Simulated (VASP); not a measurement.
Method: rev-vdW-DF2, VASP's PBE PAW potentials (set 64) (plane waves; VASP).

A VASP calculation is set up with these files.

**POSCAR**
```
PbF2
1
    0.0000000000     2.9698740912     2.9698740912
    2.9698740912     0.0000000000     2.9698740912
    2.9698740912     2.9698740912     0.0000000000
Pb F
1 2
Direct
  0.0000000000   0.0000000000   0.0000000000
  0.2500000000   0.2500000000   0.2500000000
  0.7500000000   0.7500000000   0.7500000000
```

**INCAR**
```
SYSTEM = PbF2
PREC = Accurate
ENCUT = 520
EDIFF = 1E-7
NELM = 100
ALGO = Normal
LREAL = .FALSE.
LASPH = .TRUE.
ISMEAR = 0
SIGMA = 0.05
GGA = MK
PARAM1 = 0.1234568
PARAM2 = 0.7114
ZAB_VDW = -1.8867
LUSE_VDW = .TRUE.
AGGAC = 0.0
LMAXMIX = 4
LWAVE = .FALSE.
LCHARG = .FALSE.
LORBIT = 11
ICHARG = 11
```

KPOINTS:
```
k-points along high-symmetry lines
15
Line-mode
Reciprocal
  0.000000   0.000000   0.000000 ! GAMMA
  0.500000   0.000000   0.500000 ! X

  0.500000   0.000000   0.500000 ! X
  0.625000   0.250000   0.625000 ! U

  0.375000   0.375000   0.750000 ! K
  0.000000   0.000000   0.000000 ! GAMMA

  0.000000   0.000000   0.000000 ! GAMMA
  0.500000   0.500000   0.500000 ! L

  0.500000   0.500000   0.500000 ! L
  0.500000   0.250000   0.750000 ! W

  0.500000   0.250000   0.750000 ! W
  0.500000   0.000000   0.500000 ! X
```

POTCAR, in this order: Pb_d F (PBE.64 set). Program: vasp_std. Read from the step before: CHGCAR.

The resulting files:

### OUTCAR
```
 ion  position               nearest neighbor table
   1  0.000  0.000  0.000-   3 2.57   2 2.57   3 2.57   2 2.57   3 2.57   3 2.57   2 2.57   2 2.57
  LATTYP: Found a face centered cubic cell.
 ALAT       =     5.9397481824
 Subroutine PRICEL returns:
 Original cell was already a primitive cell.
 Subroutine GETGRP returns: Found 48 space group operations
The static configuration has the point symmetry O_h .
The dynamic configuration has the point symmetry O_h .
 Subroutine INISYM returns: Found 48 space group operations
   k-points           NKPTS =     90   k-points in BZ     NKDIM =     90   number of bands    NBANDS=     18
   number of dos      NEDOS =    301   number of ions     NIONS =      3
   total plane-waves  NPLWV =  32768
   dimension x,y,z NGX =    32 NGY =   32 NGZ =   32
   dimension x,y,z NGXF=    64 NGYF=   64 NGZF=   64
   ions per type =               1   2
   PREC   = accura    normal or accurate (medium, high low for compatibility)
   ISTART =      0    job   : 0-new  1-cont  2-samecut
   ICHARG =     11    charge: 1-file 2-atom 10-const
   ISPIN  =      1    spin polarized calculation?
   LNONCOLLINEAR =      F non collinear calculations
   LSORBIT =      F    spin-orbit coupling
   INIWAV =      1    electr: 0-lowe 1-rand  2-diag
   ENCUT  =  520.0 eV  38.22 Ry    6.18 a.u.   7.81  7.81  7.81*2*pi/ulx,y,z
   NELM   =    100;   NELMIN=  2; NELMDL= -5     # of ELM steps
   EDIFF  = 0.1E-06   stopping-criterion for ELM
   LREAL  =      F    real-space projection
   NLSPLINE    = F    spline interpolate recip. space projectors
   LMAXMIX     =    4 max onsite mixed and CHGCAR
   VOSKOWN=      0    Vosko Wilk Nusair interpolation
   EDIFFG = 0.1E-05   stopping-criterion for IOM
   NSW    =      0    number of steps for IOM
   NBLOCK =      1;   KBLOCK =      1    inner block; outer block
   IBRION =     -1    ionic relax: 0-MD 1-quasi-New 2-CG
   NFREE  =      0    steps in history (QN), initial steepest desc. (CG)
   ISIF   =      2    stress and relaxation
   ISYM   =      2    0-nonsym 1-usesym 2-fastsym
   TEIN   =    0.0    initial temperature
   TEBEG  =    0.0;   TEEND  =   0.0 temperature during run
   SMASS  =  -3.00    Nose mass-parameter (am)
   PSTRESS=    0.0 pullay stress
   NELECT =      28.0000    total number of electrons
   EFERMI =   0.00;   METHOD = LEGACY
   ISMEAR =     0;   SIGMA  =   0.05  broadening in eV -4-tet -1-fermi 0-gaus
   IALGO  =     38    algorithm
   LDIAG  =      T    sub-space diagonalisation (order eigenvalues)
   IMIX   =      4    mixing-type and parameters
     AMIX     =   0.40;   BMIX     =  1.00
     AMIX_MAG =   1.60;   BMIX_MAG =  1.00
     AMIN     =   0.10
   GGA     = MK    functional components
   VOSKOWN =     0    Vosko Wilk Nusair interpolation
   LHFCALC =     F    Hartree Fock is set to
   LHFONE  =     F    Hartree Fock one center treatment
   AEXX    =    0.0000 exact exchange contribution
   LUSE_VDW   =     T    switch on vdW DFT
   IVDW    =     0    specifies the selected vdW correction
   LEPSILON=     F    determine dielectric tensor
   LRPA    =     F    only Hartree local field effects (RPA)
  energy-cutoff  :      520.00
  volume of cell :       52.39
      direct lattice vectors                 reciprocal lattice vectors
     0.000000000  2.969874091  2.969874091    -0.168357306  0.168357306  0.168357306
     2.969874091  0.000000000  2.969874091     0.168357306 -0.168357306  0.168357306
     2.969874091  2.969874091  0.000000000     0.168357306  0.168357306 -0.168357306
 k-point     1 :   0.0000 0.0000 0.0000  plane waves:    1411
 k-point     2 :   0.0357 0.0000 0.0357  plane waves:    1415
 k-point     3 :   0.0714 0.0000 0.0714  plane waves:    1419
 k-point     4 :   0.1071 0.0000 0.1071  plane waves:    1419
 k-point     5 :   0.1429 0.0000 0.1429  plane waves:    1411
 k-point     6 :   0.1786 0.0000 0.1786  plane waves:    1407
 k-point     7 :   0.2143 0.0000 0.2143  plane waves:    1403
 k-point     8 :   0.2500 0.0000 0.2500  plane waves:    1387
 k-point     9 :   0.2857 0.0000 0.2857  plane waves:    1403
 k-point    10 :   0.3214 0.0000 0.3214  plane waves:    1403
...
```

### OSZICAR
```
       N       E                     dE             d eps       ncg     rms          rms(c)
DAV:   1     0.302417360998E+03    0.30242E+03   -0.14967E+04  3252   0.178E+03
DAV:   2     0.198964764194E+02   -0.28252E+03   -0.27237E+03  3662   0.455E+02
DAV:   3    -0.724237210085E+01   -0.27139E+02   -0.26530E+02  3808   0.152E+02
DAV:   4    -0.811850407200E+01   -0.87613E+00   -0.87471E+00  3520   0.285E+01
DAV:   5    -0.814692197177E+01   -0.28418E-01   -0.28415E-01  3670   0.518E+00
DAV:   6    -0.814830367518E+01   -0.13817E-02   -0.13817E-02  3984   0.109E+00
DAV:   7    -0.814837719838E+01   -0.73523E-04   -0.73523E-04  4022   0.204E-01
DAV:   8    -0.814837952144E+01   -0.23231E-05   -0.23232E-05  3848   0.278E-02
DAV:   9    -0.814837955895E+01   -0.37505E-07   -0.37540E-07  2208   0.331E-03
   1 F= -.81483796E+01 E0= -.81483796E+01  d E =-.139329E-15
```

File OUTCAR:
```
 val. band max:        1.5976519818   @ k =   0.5000   0.2500   0.7500

 cond. band min:       5.9998029420   @ k =   0.5000   0.0000   0.5000



 k-point     1 :       0.0000    0.0000    0.0000
  band No.  band energies     occupation
      1     -19.2865      2.00000
      2     -18.6635      2.00000
      3     -12.7374      2.00000
      4     -12.7374      2.00000
      5     -12.7374      2.00000
      6     -12.6804      2.00000
      7     -12.6804      2.00000
      8      -3.0592      2.00000
      9      -0.8119      2.00000
     10      -0.8119      2.00000
     11      -0.8119      2.00000
     12      -0.3202      2.00000
     13      -0.3201      2.00000
     14      -0.3201      2.00000
     15       8.3202      0.00000
     16       8.3202      0.00000
     17       8.3202      0.00000
     18      11.8794      0.00000

 k-point     2 :       0.0357    0.0000    0.0357
  band No.  band energies     occupation
      1     -19.2831      2.00000
      2     -18.6667      2.00000
      3     -12.7363      2.00000
      4     -12.7363      2.00000
      5     -12.7343      2.00000
      6     -12.6808      2.00000
      7     -12.6801      2.00000
      8      -3.0907      2.00000
      9      -0.8320      2.00000
     10      -0.8319      2.00000
     11      -0.8016      2.00000
     12      -0.3099      2.00000
     13      -0.3099      2.00000
     14      -0.2900      2.00000
     15       8.2351      0.00000
     16       8.3368      0.00000
     17       8.3368      0.00000
     18      12.0042      0.00000

 k-point     3 :       0.0714    0.0000    0.0714
  band No.  band energies     occupation
      1     -19.2729      2.00000
      2     -18.6761      2.00000
      3     -12.7332      2.00000
      4     -12.7332      2.00000
      5     -12.7253      2.00000
      6     -12.6820      2.00000
      7     -12.6793      2.00000
      8      -3.1803      2.00000
      9      -0.8876      2.00000
     10      -0.8876      2.00000
...
```

The density is held fixed in this step, so its total energy and stress have no physical meaning. Unless said otherwise, spin-orbit coupling is left out, though it shifts the bands of the heavy elements here.

The compound is PbF2 in the fluorite structure, the β form.
